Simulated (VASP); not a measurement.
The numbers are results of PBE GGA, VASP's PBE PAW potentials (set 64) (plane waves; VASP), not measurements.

A VASP calculation is set up with these files.

**KPOINTS**
```
Automatic mesh
0
gamma
  1 1 1
```

### POSCAR
```
Ga35InN36
1.0
  4.8683178927  -8.4321738171   0.0000000000
  4.8683178927   8.4321738171   0.0000000000
  0.0000000000   0.0000000000  10.5562839806
Ga N In
35 36 1
Cartesian
  1.6190544525  -0.9381119545   2.6374574946
  1.6092987572   0.9302423028  10.5546723316
  1.6167312483  -0.9396970750   7.9168499000
  1.5910137797   0.9362649391   5.2825368141
  3.2198094573   1.8903754028   2.5988312788
  3.2444622199   3.7623153021  10.5547076540
  3.2223261771   1.8846605190   7.9660946596
  3.2263980713   3.7720919691   5.2842762184
  4.8678969054   4.6876752261   2.6388631293
  4.8667923352   6.5576866459  10.5556280944
  4.8658607553   4.6852125516   7.9172295271
  4.8652991525   6.5570713088   5.2762087557
  3.2463830094  -3.7479331191   2.6370043999
  3.2330069988  -1.8808612496  10.5532620891
  3.2444607039  -3.7499494686   7.9194557271
  3.2276881512  -1.8992047118   5.2846919069
  4.8660905112  -0.9660462732   2.6009789020
  4.8668839452   0.9370200909   0.0067343011
  4.8638298016  -0.9588986888   7.9640965810
  6.5160381420   1.8871552122   2.6001066478
  6.4917004555   3.7615259393  10.5551845626
  6.5063427380   1.8838005679   7.9643669063
  6.5029950484   3.7686505477   5.2824157758
  4.8674077850  -6.5568955359   2.6359632283
  4.8685252996  -4.6844536863   0.0001112643
  4.8664460512  -6.5557081164   7.9177314816
  4.8660691407  -4.6848871658   5.2746834952
  6.4894081447  -3.7457837976   2.6368706982
  6.5006207163  -1.8803021172  10.5557563448
  6.4857540107  -3.7483701578   7.9192780965
  6.4980295521  -1.8967575128   5.2839056105
  8.1168650797  -0.9381504743   2.6403185864
  8.1255178118   0.9311048265  10.5535322213
  8.1121209127  -0.9380234807   7.9191899072
  8.1372785501   0.9364636753   5.2843229025
  1.6212782942  -0.9367113384   4.6263551912
  1.6092531922   0.9290990341   1.9748468119
  1.6172590183  -0.9402220461   9.8975453671
  1.6216801452   0.9362147719   7.2672803491
  3.1098439862   1.9506510081   4.5610235731
  3.2456595959   3.7656226038   1.9744569345
  3.2334014212   1.8798123141   9.9405009958
  3.2421572262   3.7455867714   7.2688448168
  4.8653908847   4.6802391155   4.6273617150
  4.8675548710   6.5579362880   1.9851489016
  4.8683684516   4.6888271673   9.8979523045
  4.8639979655   6.5571133339   7.2601624537
  3.2453470620  -3.7505366582   4.6203160087
  3.2302900948  -1.8810033098   1.9743432085
  3.2486876930  -3.7500043232   9.8996498605
  3.2433735497  -1.8745725655   7.2687377328
  4.8624432541  -1.0853558765   4.5630642327
  4.8661371584   0.9372540424   2.0068918359
  4.8667468831  -0.9482234320   9.9388551286
  4.8634173475   0.9369532203   7.4402362328
  6.6146346425   1.9450554361   4.5627307206
  6.4898357705   3.7623581586   1.9761619739
  6.5003157273   1.8798233207   9.9393910120
  6.4883788704   3.7443797749   7.2671643239
  4.8636652277  -6.5557433974   4.6197688132
  4.8685113217  -4.6840797430   1.9847050426
  4.8674102060  -6.5538810937   9.8978158075
  4.8656407175  -4.6843504976   7.2601354455
  6.4836747326  -3.7476991069   4.6204918743
  6.5044530425  -1.8782380442   1.9765623822
  6.4865715200  -3.7482366580   9.8993652694
  6.4853706160  -1.8719961089   7.2686262215
  8.1079005752  -0.9363352137   4.6287442609
  8.1262196577   0.9284174590   1.9748968697
  8.1164322712  -0.9392517913   9.8990785386
  8.1088568243   0.9376187431   7.2690369074
  4.8612100702   0.9372902552   5.2837648119
```

INCAR:
```
# general
SYSTEM     = Ga35InN36
PREC       = Normal
ENCUT      = 400
LREAL      = Auto
LASPH      = .True.
ISYM       = 0
NELECT     = 285.0

# electronic loop
EDIFF      = 1E-6
NELM       = 100
NELMIN     = 4
ALGO       = Fast
LMAXMIX    = 4

# smearing
ISMEAR     = 0
SIGMA      = 0.05

# functional
GGA        = PE

# spin
ISPIN      = 2
MAGMOM     = 72*0.0139
NUPDOWN    = 1

# output
LWAVE      = .True.
LCHARG     = .False.
LORBIT     = 11

# other
LHYPERFINE = .True.
```

POTCAR, in this order: Ga N In (PBE.64 set). Program: vasp_gam. Read from the step before: WAVECAR.

Output of the run:

### OSZICAR
```
       N       E                     dE             d eps       ncg     rms          rms(c)
DAV:   1    -0.439318838723E+03   -0.43932E+03   -0.33175E-04   968   0.369E-02    0.325E-02
RMM:   2    -0.439318830106E+03    0.86168E-05   -0.17385E-04   825   0.175E-02    0.374E-02
RMM:   3    -0.439318801370E+03    0.28736E-04   -0.42598E-05   777   0.125E-02    0.456E-03
RMM:   4    -0.439318802092E+03   -0.72141E-06   -0.15043E-05   804   0.669E-03    0.291E-03
RMM:   5    -0.439318802013E+03    0.78675E-07   -0.14698E-06   581   0.270E-03
   1 F= -.43931880E+03 E0= -.43928422E+03  d E =-.691570E-01  mag=     1.0000
```

OUTCAR:
```
------------------------ aborting loop because EDIFF is reached ----------------------------------------
  FORCE on cell =-STRESS in cart. coord.  units (eV):
  Direction    XX          YY          ZZ          XY          YZ          ZX
  --------------------------------------------------------------------------------------
  Total      -26.3780370    -26.0702796    -32.3929780     -0.0180740     -0.0271548     -0.0026221
  in kB      -48.7633480    -48.1944171    -59.8827751     -0.0334121     -0.0501993     -0.0048472
  external PRESSURE =     -52.2801801 kB  Pullay stress =       0.0000000 kB
  volume of cell :      866.68
      direct lattice vectors                 reciprocal lattice vectors
     4.868317893 -8.432173817  0.000000000     0.102704879 -0.059296690  0.000000000
     4.868317893  8.432173817  0.000000000     0.102704879  0.059296690  0.000000000
     0.000000000  0.000000000 10.556283981     0.000000000  0.000000000  0.094730305
 POSITION                                       TOTAL-FORCE (eV/Angst)
 -----------------------------------------------------------------------------------
      1.61905     -0.93811      2.63746         0.006691      0.003585      0.009767
      1.60930      0.93024     10.55467        -0.004241     -0.010525     -0.016842
      1.61673     -0.93970      7.91685        -0.006067      0.002516     -0.002820
      1.59101      0.93626      5.28254         0.004375      0.007718     -0.001194
      3.21981      1.89038      2.59883        -0.015610      0.004001      0.012250
      3.24446      3.76232     10.55471        -0.001592     -0.003692     -0.018899
      3.22233      1.88466      7.96609        -0.008849      0.002794     -0.004947
      3.22640      3.77209      5.28428        -0.004167     -0.001248     -0.002348
      4.86790      4.68768      2.63886         0.000616     -0.013275      0.012083
      4.86679      6.55769     10.55563         0.001214      0.003334     -0.011425
      4.86586      4.68521      7.91723         0.002668      0.008874     -0.012558
      4.86530      6.55707      5.27621         0.000158      0.005213     -0.017980
      3.24638     -3.74793      2.63700        -0.019675      0.002537      0.002887
      3.23301     -1.88086     10.55326         0.006036     -0.016730      0.022669
      3.24446     -3.74995      7.91946         0.005512     -0.008148     -0.006160
      3.22769     -1.89920      5.28469        -0.000499     -0.004584     -0.005361
      4.86609     -0.96605      2.60098        -0.002053     -0.001748     -0.005846
      4.86688      0.93702      0.00673         0.022069      0.005334      0.012591
      4.86383     -0.95890      7.96410         0.009600     -0.009910      0.003419
      6.51604      1.88716      2.60011        -0.007216      0.007732      0.001426
      6.49170      3.76153     10.55518        -0.001203     -0.006202     -0.009283
      6.50634      1.88380      7.96437         0.017033      0.012312      0.003983
      6.50300      3.76865      5.28242        -0.003490      0.001712     -0.003596
      4.86741     -6.55690      2.63596         0.000877     -0.011416      0.010612
      4.86853     -4.68445      0.00011        -0.007092      0.000382     -0.017425
      4.86645     -6.55571      7.91773        -0.012467     -0.002979     -0.007421
      4.86607     -4.68489      5.27468        -0.017167     -0.006736     -0.011698
      6.48941     -3.74578      2.63687         0.011393     -0.002730      0.004204
      6.50062     -1.88030     10.55576        -0.006568      0.004136     -0.011861
      6.48575     -3.74837      7.91928        -0.005041      0.001280     -0.006700
      6.49803     -1.89676      5.28391         0.015891     -0.011276      0.004200
      8.11687     -0.93815      2.64032        -0.018756      0.008232      0.005253
      8.12552      0.93110     10.55353        -0.005030      0.001405      0.018525
      8.11212     -0.93802      7.91919         0.003566     -0.003721     -0.024329
      8.13728      0.93646      5.28432         0.001399      0.007458     -0.008201
      1.62128     -0.93671      4.62636         0.010285      0.007071      0.005630
      1.60925      0.92910      1.97485        -0.004629     -0.006106      0.002939
      1.61726     -0.94022      9.89755         0.013465      0.025440      0.000627
      1.62168      0.93621      7.26728         0.010258      0.011955      0.000834
      3.10984      1.95065      4.56102         0.020670     -0.017557      0.007594
      3.24566      3.76562      1.97446        -0.001576     -0.013819      0.010553
      3.23340      1.87981      9.94050         0.017482     -0.001152      0.005710
      3.24216      3.74559      7.26884        -0.003204     -0.016762     -0.000194
      4.86539      4.68024      4.62736        -0.001619      0.000119      0.005568
      4.86755      6.55794      1.98515        -0.001952      0.007688      0.017360
      4.86837      4.68883      9.89795        -0.007637     -0.025816     -0.003290
      4.86400      6.55711      7.26016         0.004691      0.002908     -0.002407
      3.24535     -3.75054      4.62032         0.003697      0.006326     -0.000995
      3.23029     -1.88100      1.97434        -0.000365      0.006165      0.000897
      3.24869     -3.75000      9.89965        -0.015103      0.010339     -0.011535
      3.24337     -1.87457      7.26874         0.008791      0.016825     -0.002025
      4.86244     -1.08536      4.56306         0.001755      0.001525      0.002118
      4.86614      0.93725      2.00689         0.011820     -0.002714      0.013890
      4.86675     -0.94822      9.93886        -0.000131      0.021725      0.011823
      4.86342      0.93695      7.44024         0.006825      0.000028      0.007037
      6.61463      1.94506      4.56273         0.010203      0.009659      0.002668
      6.48984      3.76236      1.97616        -0.004493      0.000778     -0.003594
      6.50032      1.87982      9.93939        -0.024284     -0.011787      0.008035
      6.48838      3.74438      7.26716        -0.002948     -0.011719      0.004760
      4.86367     -6.55574      4.61977         0.007322      0.001986      0.003077
      4.86851     -4.68408      1.98471        -0.004557      0.004137      0.018900
      4.86741     -6.55388      9.89782         0.005027     -0.019095      0.002196
      4.86564     -4.68435      7.26014         0.002980     -0.003078     -0.015315
      6.48367     -3.74770      4.62049         0.015481     -0.000932     -0.004447
      6.50445     -1.87824      1.97656        -0.010434     -0.004079     -0.003984
      6.48657     -3.74824      9.89937         0.017789      0.001783     -0.004301
      6.48537     -1.87200      7.26863        -0.010209      0.005490     -0.000888
      8.10790     -0.93634      4.62874        -0.004656     -0.001272     -0.004090
      8.12622      0.92842      1.97490         0.003634     -0.005600     -0.004959
      8.11643     -0.93925      9.89908        -0.021172      0.010958     -0.002588
      8.10886      0.93762      7.26904        -0.006929      0.005295     -0.003556
      4.86121      0.93729      5.28376        -0.008591      0.007649      0.018976
 -----------------------------------------------------------------------------------
    total drift:                                0.019266     -0.026740     -0.360971
  FREE ENERGIE OF THE ION-ELECTRON SYSTEM (eV)
  ---------------------------------------------------
  free  energy   TOTEN  =      -439.3188020129 eV

  energy  without entropy=     -439.2496449661  energy(sigma->0) =     -439.28422349

 total charge

# of ion       s       p       d       tot
------------------------------------------
    1        0.981   1.332   0.348   2.661
    2        0.983   1.343   0.353   2.680
    3        0.981   1.332   0.349   2.662
    4        0.987   1.355   0.358   2.700
    5        0.983   1.345   0.355   2.682
    6        0.983   1.343   0.353   2.680
    7        0.984   1.345   0.355   2.683
    8        0.987   1.355   0.358   2.700
    9        0.981   1.333   0.348   2.662
   10        0.982   1.335   0.350   2.667
   11        0.981   1.332   0.349   2.662
   12        0.982   1.329   0.348   2.659
...
```
(Selected blocks of OUTCAR.)

At this cut-off the stress carries a Pulay error, which pulls relaxed volumes low. The cell is charged, with a uniform compensating background.  The supercell is sampled at Γ alone, which is coarse: total energies, pressure and levels can be off, energies of defects by several tenths of an eV.

The cell is a supercell with a defect, built from GaN (wurtzite): In_Ga, charge +3. In has the same valence as Ga, so the three missing electrons come from the valence band of GaN, not from a level of the defect: this is a host with spread-out holes, not a true +3 state of In_Ga. The total moment is held at 1 μB by NUPDOWN, so it doesn't show which spin state is lowest.
